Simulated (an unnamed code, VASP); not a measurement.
**Cross-check of SnSe2 between VASP and the unnamed code**

One calculation is typed for both programs; each brings its own data sets. How far apart do they land? Of the first pair: The structure shown is the start of the unnamed-code relaxation below; VASP solves that cell, so the two are compared at the walk's first step.

Main program and level: unnamed code; plane waves, with VASP 6.6.1 beside it; r2SCAN with D3(BJ).

### 1. Set-up

The structure is trigonal, space group P-3m1 (No. 164). Conventional cell: a = 3.680 Å, b = 3.680 Å, c = 6.140 Å, α = 90.00°, β = 90.00°, γ = 120.00°. Nearest to Se lie 3 Sn at 2.65 Å. Nearest to Sn lie 6 Se at 2.65 Å. Farther neighbours and most contacts between anions are not listed.

### 2. The unnamed code: relaxation, r2SCAN with D3(BJ)

The unnamed code runs on its default PAW (the set named soft_2) files.

The two programs are compared at the cell with which this relaxation starts, whose forces are those of its first step.

input.yaml

```yaml
crystal:
  lattice:
    - [3.68, 0.0, 0.0]
    - [-1.84, 3.1869734859, 0.0]
    - [0.0, 0.0, 6.14]
  atoms:
    - { symbol: Se, position: [0.3333333333, 0.6666666667, 0.0] }
    - { symbol: Sn, position: [0.0, 0.0, 0.2589576547] }
    - { symbol: Se, position: [0.6666666667, 0.3333333333, 0.5179153094] }
kpoints:
  mp_grid: { grid: [8, 8, 4] }
scf:
  occupations: { method: fixed }
  max_iter: 120
hamiltonian:
  xc: r2scan
  dispersion: d3bj
output: {}
relax:
  f_tol: 0.01
  max_steps: 40
  cell: { fix: [a, b, angles] }
```

Command:

```
dft run input.yaml --threads 4 --pin off --max-ram 16384MiB --backend cpu --events-out ev --progress --plain --runs-dir out
```

Numbers of over 12 decimals in the logs are rounded to 6 here.

What it wrote:

```text
Warning: the engine holds no damping parameters fitted to this dispersion correction and functional, so the run takes those fitted to r2scan beside the three-body term, which d3bj leaves out (hamiltonian.dispersion, under Limitations)
Engine: dft, aarch64-unknown-linux-gnu
Pseudopotentials: kind: paw
Pseudopotential: Se, paw, valence charge 16, recommended cutoff 500 eV (meta_gga), Se.paw
Pseudopotential: Sn, paw, valence charge 14, recommended cutoff 500 eV (meta_gga), Sn.paw
Functional definition: r2SCAN
  parameter k0 = 0.174
  parameter k1 = 0.065
  parameter a1 = 4.9479
  exchange = r2scan_x(k0 = k0, k1 = k1, a1 = a1)
  correlation = r2scan_c
Crystal: 3 atoms, lattice volume = 72.010 Å³
Basis set: ecut = 500 eV, 1823 PW (Γ), exchange–correlation on 108×108×180 points (64 copies of the dense FFT grid, shifted against one another)
Bands: 28, of which v1, the nominal top of the filled ones, is band 23 counted from 1 (22 counted from 0)
Symmetry: 12 space group operations
Space group: P-3m1 (ITA 164), of the structure as read, at distance tolerance 4.2e-5 Å
k-points: 35 of 256
Non-local potential: Se, projectors of the file, l = 0: 2, l = 1: 2, l = 2: 3, l = 3: 1
Non-local potential: Sn, projectors of the file, l = 0: 2, l = 1: 2, l = 2: 2, l = 3: 2
PAW form: soft (Blöchl's): semilocal exchange-correlation on the pseudo side does not see the compensation charge
PAW frozen core: Se, regenerated for the run's functional (the file was generated under x = pbe(κ = 0.804, μ = 0.219515), c = pbe(β = 0.066725))
PAW frozen core: Sn, regenerated for the run's functional (the file was generated under x = pbe(κ = 0.804, μ = 0.219515), c = pbe(β = 0.066725))
PAW one-centre angular grid: Se, 590 points (default); XC on 160 Gauss nodes
PAW one-centre angular grid: Sn, 590 points (default); XC on 249 of its mesh's 2787 points in the sphere
Initial density: superposition of atomic densities (neutral atoms: chi_scale 0, normalization atom), corrected by the library's trained network
Initial wavefunctions: pseudopotential atomic-orbital guess
Functional: x = r2scan, c = r2scan; τ floored in thin density (d = 2e-4 eV/Å³)
SCF iter   1: F=—  HF=-16996.506605 eV  |F-HF|=—  |Δ(HF+E_count)|=         —  Δρ=6.67e-3  dr2=4.65e-2  dr2_τ=9.50e-3  ethr=1.77e-3  ⟨swp⟩=5.0  Hψ=3571  notcnv=0  defer=103
preconditioner: auto → Resta (q_TF=auto, 2.532 Å⁻¹)  ε∞=2.7  [insulator: Δε(μ)=0.945 eV  Ē_g=17.201 eV  n_scr=22 (ndim 8)  ℏωp=22.3 eV  f_vac=0.045  ε∞_Penn≈2.7]
SCF iter   2: F=—  HF=-16996.531295 eV  |F-HF|=—  |Δ(HF+E_count)|=   2.47e-2  Δρ=3.28e-3  dr2=5.65e-3  dr2_τ=1.80e-4  ethr=1.01e-4  ⟨swp⟩=3.1  Hψ=1967  notcnv=0  defer=105
SCF iter   3: F=—  HF=-16996.531642 eV  |F-HF|=—  |Δ(HF+E_count)|=   3.47e-4  Δρ=1.20e-3  dr2=7.37e-4  dr2_τ=1.41e-5  ethr=1.23e-5  ⟨swp⟩=2.7  Hψ=1247  notcnv=0  defer=70
automatic band count: iteration 3 solves 27 bands in place of 28: the levels show a gap, and the empty bands left out lie too high to hold charge; the band table lists the bands solved (type scf.n_extra_bands for more)
SCF iter   4: F=—  HF=-16996.531732 eV  |F-HF|=—  |Δ(HF+E_count)|=   9.01e-5  Δρ=2.26e-4  dr2=2.11e-5  dr2_τ=9.84e-7  ethr=1.60e-6  ⟨swp⟩=2.0  Hψ=1288  notcnv=0  defer=70
SCF iter   5: F=—  HF=-16996.531741 eV  |F-HF|=—  |Δ(HF+E_count)|=   8.92e-6  Δρ=6.85e-5  dr2=2.32e-6  dr2_τ=6.34e-8  ethr=4.59e-8  ⟨swp⟩=2.0  Hψ=1671  notcnv=0  defer=1
SCF iter   6: F=-16996.531743 eV  HF=-16996.531743 eV  |F-HF|=2.01e-8  |Δ(HF+E_count)|=   1.61e-6  Δρ=8.09e-6  dr2=4.35e-8  dr2_τ=8.91e-10  ethr=2.17e-10  ⟨swp⟩=3.5  Hψ=3799  notcnv=0
SCF 1 converged in 6 iterations: F = -16996.531743 eV  dr2 = 4.35e-8
  greatest PAW one-centre occupation: 1.000 electrons in one spin orbital (limit 2), on the Se atom at site 2 (counted from 0), in its partial waves of l = 2
relax step   1: F+E_penalty+E_count = -16996.53174281 eV  Δ(F+E_penalty+E_count) = +0.000e0 eV  max|allowed force component| = 2.703e-1 eV/Å  Δτ_max = 0.0000 Å  P = +6.087 GPa  Ω = 72.010 Å³  fix = [a, b, alpha, beta, gamma]  reactions: a +7.410, b +7.410 GPa  (6 SCF iters, dr2 threshold 1.00e-7 eV, accepted)
[...]
relax step   3: F+E_penalty+E_count = -16996.54925798 eV  Δ(F+E_penalty+E_count) = -1.752e-2 eV  max|allowed force component| = 1.993e-3 eV/Å  Δτ_max = 0.0057 Å  P = +4.496 GPa  Ω = 73.448 Å³  energy of the carried Pulay correction = -6.579e-5 eV  fix = [a, b, alpha, beta, gamma]  reactions: a +6.315, b +6.315 GPa  (10 SCF iters, accepted)
[...]
relax step   4: F+E_penalty+E_count = -16996.55317160 eV  Δ(F+E_penalty+E_count) = -3.914e-3 eV  max|allowed force component| = 3.900e-2 eV/Å  Δτ_max = 0.0319 Å  P = +4.113 GPa  Ω = 74.985 Å³  energy of the carried Pulay correction = -1.347e-4 eV  fix = [a, b, alpha, beta, gamma]  reactions: a +6.023, b +6.023 GPa  (6 SCF iters, dr2 threshold 3.00e-7 eV, accepted)
[...]
relax step   5: F+E_penalty+E_count = -16996.55330883 eV  Δ(F+E_penalty+E_count) = -1.372e-4 eV  max|allowed force component| = 4.328e-3 eV/Å  Δτ_max = 0.0017 Å  P = +3.928 GPa  Ω = 75.081 Å³  energy of the carried Pulay correction = -1.390e-4 eV  fix = [a, b, alpha, beta, gamma]  reactions: a +5.903, b +5.903 GPa  (4 SCF iters, dr2 threshold 2.13e-7 eV, accepted)
[...]
relax step   6: F+E_penalty+E_count = -16996.55350046 eV  Δ(F+E_penalty+E_count) = -1.916e-4 eV  max|allowed force component| = 4.455e-3 eV/Å  Δτ_max = 0.0000 Å  P = +3.931 GPa  Ω = 75.081 Å³  fix = [a, b, alpha, beta, gamma]  reactions: a +5.904, b +5.904 GPa  stress off target by 1.41e-2 GPa on what of the cell is left free  SCF on the basis re-selected at this cell (its energy is not comparable with the rows above)  (6 SCF iters)
basis re-selected at this cell: Δ(F+E_penalty+E_count) = -1.916e-4 eV, ΔP = +0.003 GPa vs the last step (what re-selecting the basis moved, of the pressure what is left beyond the Pulay correction that the steps carried, after the strain that the cell walked since its last selection, with what the two solves' SCF thresholds leave and, on support functions, any second-order correction that the steps lacked; it is no measure of the basis error at this ecutwfc). The dense FFT grid was sized anew with the basis: this SCF ran on 27×27×48 points, the steps before it on 27×27×45, so part of this shift can come from that change (see relax.cell in the input reference). [rest of the remark cut]
SCF converged after 6 iterations
Free energy (F): -16996.553500 eV
Harris-Foulkes:  -16996.553500 eV  (|F-HF|=5.82e-11)
Internal energy: -16996.553500 eV  (E = F + TS)
E sigma→0 (E₀):  -16996.553500 eV
Fermi energy:    8.403199 eV
--- Per-component energies (eV) ---
  E_band       = -878.300416
  E_kinetic    = 427.378654
  E_local      = -6042.440239  (includes V_loc(G=0)·N_el)
  E_nonlocal   = -1222.049309
  E_hartree    = 3108.100375
  E_xc         = -570.872810
  E_vxc        = -315.477881  (∫ρ·V_xc dr)
  E_paw        = -8014.925252  (= ΣΔE_a)
  E_vpaw       = 41.386596  (= ΣTr[D̂ρ^β])
  E_aug_tail   = -0.000426  (compensation charges beyond the density's cutoff)
  E_vtau       = 16.701449  (kinetic-family band-sum trace: ∫τ·v_τ [+ j·A + Jᵃ·Aᵃ] dr)
  E_ewald      = -4678.427403
  E_disp       = -0.522870  (pairwise vdW)
  E_core_change = -2.794221  (= ΣΔE_core)
  E_smearing   = -0.000000  (= −TS)
  E_closure    = 0.000000  (closes the sum)
  Σ components = -16996.553500   (vs F -16996.553500, Δ=0.00e0)
--- Forces (eV/Å), atoms counted from 1 ---
  atom   1  Se     0.00000000     0.00000000     0.00445497
  atom   2  Sn    -0.00000000    -0.00000000     0.00000000
  atom   3  Se    -0.00000000     0.00000000    -0.00445497
  max |Σ_I F_I| component: 2.31e-18 eV/Å
--- Stress (GPa, compression-positive) ---
        5.903569       0.000000      -0.000000
        0.000000       5.903569       0.000000
       -0.000000       0.000000      -0.014098
  P = ⅓ Tr σ = 3.9310 GPa (39.310 kbar)
--- Relaxed structure (5 steps of the walk, 4 accepted, 1 SCFs on fresh bases) ---
  F+E_penalty+E_count = -16996.55350046 eV   max|allowed force component| = 4.455e-3 eV/Å   (the final SCF, on the basis selected at the relaxed cell)
  cell:  # Å, volume = 75.0810 Å³
    - [3.680000, 0, 0]
    - [-1.840000, 3.186973, 0]
    - [0, 0, 6.401829]
  atoms:
    - { symbol: Se, position: [0.333333, 0.666667, 0.00585849] }
    - { symbol: Sn, position: [0, 0, 0.2589576547] }
    - { symbol: Se, position: [0.666667, 0.333333, 0.512057] }
```

It took 12 s on 4 threads of Arm Neoverse V2, shared host; peak memory 0.57 GiB.

Reading the cycles: dr2 is the Hartree energy of the density residual (eV), the measure of convergence; HF is the Harris–Foulkes estimate of the energy, which meets the free energy F at convergence.

### 3. VASP: single point, r2SCAN with D3(BJ), start cell, pair 1

The same cell, functional and mesh now go to VASP, with its own data sets.

Lines of VASP's logs that name or quote its potential files are left out.

INCAR

```
SYSTEM = SnSe2
PREC = Accurate
ENCUT = 440
EDIFF = 1E-06
NELM = 120
ISMEAR = 0
SIGMA = 0.01
LREAL = .FALSE.
ALGO = Normal
METAGGA = R2SCAN
IVDW = 12
VDW_S6 = 1
VDW_S8 = 0.78981345
VDW_A1 = 0.49484001
VDW_A2 = 5.73083694
LASPH = .TRUE.
NBANDS = 19
LORBIT = 11
LWAVE = .FALSE.
LCHARG = .FALSE.
ISIF = 2
GGA_COMPAT = .FALSE.
EFERMI = MIDGAP
LMIXTAU = .TRUE.
KPAR = 2
```

POSCAR

```
SnSe2
1.0
    3.6800000000      0.0000000000      0.0000000000
   -1.8400000000      3.1869730000      0.0000000000
    0.0000000000      0.0000000000      6.1400000000
Se Sn
2 1
Direct
    0.3333333856      0.6666667713      0.0000000000
    0.6666666144      0.3333332287      0.5179153094
    0.0000000000      0.0000000000      0.2589576547
```

KPOINTS

```
Automatic mesh
0
Gamma
8 8 4
0 0 0
```

The projector-augmented-wave data sets are Se and Sn_d (PBE family, release 64).

Command:

```
mpirun -np 2 vasp_std
```

What it wrote:

```text
[banner, memory and clock lines left out]
running    2 mpi-ranks, on    1 nodes
 distrk:  each k-point on    1 cores,    2 groups
 distr:  one band on    1 cores,    1 groups

 POSCAR found type information on POSCAR SeSn
 POSCAR found :  2 types and       3 ions
|                                                                             |
|               ----> ADVICE to this user running VASP <----                  |
|                                                                             |
|     You enforced a specific xc type in the INCAR file but a different       |
|     [... a line on the potential file left out ...]
|     I HOPE YOU KNOW WHAT YOU ARE DOING!                                     |
|                                                                             |

 LDA part: xc-table for (None), standard interpolation
 POSCAR, INCAR and KPOINTS ok, starting setup
 FFT: planning ... GRIDC
 FFT: planning ... GRID_SOFT
 FFT: planning ... GRID
 WAVECAR not read
 entering main loop
       N       E                     dE             d eps       ncg     rms          rms(c)
DAV:   1     0.158010450763E+03    0.15801E+03   -0.11912E+04  1348   0.151E+03
DAV:   2    -0.364855134833E+02   -0.19450E+03   -0.18883E+03  1420   0.383E+02
DAV:   3    -0.581163047446E+02   -0.21631E+02   -0.21148E+02  1589   0.117E+02
DAV:   4    -0.588133106372E+02   -0.69701E+00   -0.69534E+00  1592   0.222E+01
DAV:   5    -0.588272918300E+02   -0.13981E-01   -0.13980E-01  1853   0.335E+00    0.647E+00
DAV:   6    -0.561636467417E+02    0.26636E+01   -0.15004E+00  1730   0.189E+01    0.431E+00
DAV:   7    -0.534655362988E+02    0.26981E+01   -0.76156E-01  1435   0.587E+00    0.135E+00
DAV:   8    -0.543826591512E+02   -0.91712E+00   -0.62926E-01  1366   0.593E+00    0.623E-01
DAV:   9    -0.543523790578E+02    0.30280E-01   -0.13974E-01  1399   0.275E+00    0.380E-01
DAV:  10    -0.544057379464E+02   -0.53359E-01   -0.18931E-02  1375   0.105E+00    0.276E-01
DAV:  11    -0.544416190915E+02   -0.35881E-01   -0.47483E-02  1354   0.176E+00    0.150E-01
DAV:  12    -0.544430404242E+02   -0.14213E-02   -0.48027E-03  1453   0.557E-01    0.117E-01
DAV:  13    -0.544440899836E+02   -0.10496E-02   -0.32419E-04  1441   0.170E-01    0.820E-02
DAV:  14    -0.544450950640E+02   -0.10051E-02   -0.11657E-03  1333   0.303E-01    0.250E-02
DAV:  15    -0.544452510589E+02   -0.15599E-03   -0.30435E-04  1372   0.162E-01    0.218E-02
DAV:  16    -0.544452371784E+02    0.13881E-04   -0.94052E-05  1486   0.822E-02    0.237E-02
DAV:  17    -0.544452491689E+02   -0.11990E-04   -0.57737E-06  1488   0.189E-02    0.190E-02
DAV:  18    -0.544452498879E+02   -0.71896E-06   -0.13671E-07   779   0.417E-03
   1 F= -.54991346E+02 E0= -.54991346E+02  d E =0.000000E+00
```

Hardware: 2 MPI ranks of Intel Xeon Platinum 8259CL at 2.50GHz (Skylake/Cascade Lake), shared host.

(Part 1 of 2 ends here.)

[Lines on the potential files, build, host, timing and source positions are cut from VASP's logs without a mark.]

[Logs are printed without paths, hosts, clocks, repeated set-up lines and the standing remarks that a program may print on its own settings, such as how far it seeks lower states.]

[Hosts, paths, dates, database ids (printed as entryN), source tags and the programs' standing remarks are cut or masked in the printed files.]

[VASP runs that did not converge can be left out without a line of their own.]
